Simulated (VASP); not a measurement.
VASP runs on Li2O (antifluorite) share one base input (PBE GGA, plane waves, VASP's PBE PAW potentials (set 64)) and change the settings named in each case.

**INCAR**
```
SYSTEM = Li2O
PREC = Accurate
ENCUT = 520
EDIFF = 1E-6
NELM = 100
ALGO = Normal
LREAL = .FALSE.
LASPH = .TRUE.
ISMEAR = 0
SIGMA = 0.05
GGA = PE
LWAVE = .FALSE.
LCHARG = .FALSE.
ISIF = 2
```

File KPOINTS:
```
Automatic
0
Gamma
9 9 9
```

**POSCAR**
```
Li2O
1
    0.0000000000     2.3100000000     2.3100000000
    2.3100000000     0.0000000000     2.3100000000
    2.3100000000     2.3100000000     0.0000000000
Li O
2 1
Direct
  0.2500000000   0.2500000000   0.2500000000
  0.7500000000   0.7500000000   0.7500000000
  0.0000000000   0.0000000000   0.0000000000
```

POTCAR, in this order: Li_sv O (PBE.64 set). Program: vasp_std.

```tsv
change	pressure (GPa)	electronic steps
base run	0.32	13
EDIFF = 1E-2	4.58	8
EDIFF = 1E-3	0.07	10
EDIFF = 1E-4	0.30	11
EDIFF = 1E-5	0.32	12
EDIFF = 1E-8	0.32	15
```

 
The 4.58 GPa at EDIFF = 1E-2 comes from stopping the electronic loop too early and is no property of the crystal. From EDIFF = 1E-5 on, the pressure stays at 0.32 GPa.

Left out are runs that ran out of time, are held back, or changed the cell or the kind of run, fixed moments of cells without a moment, rows past the twelfth, gaps on odd meshes, pressures of charged cells and columns that move by less than the noise.

The compound is Li2O in the antifluorite structure. The cell was not relaxed at this level.
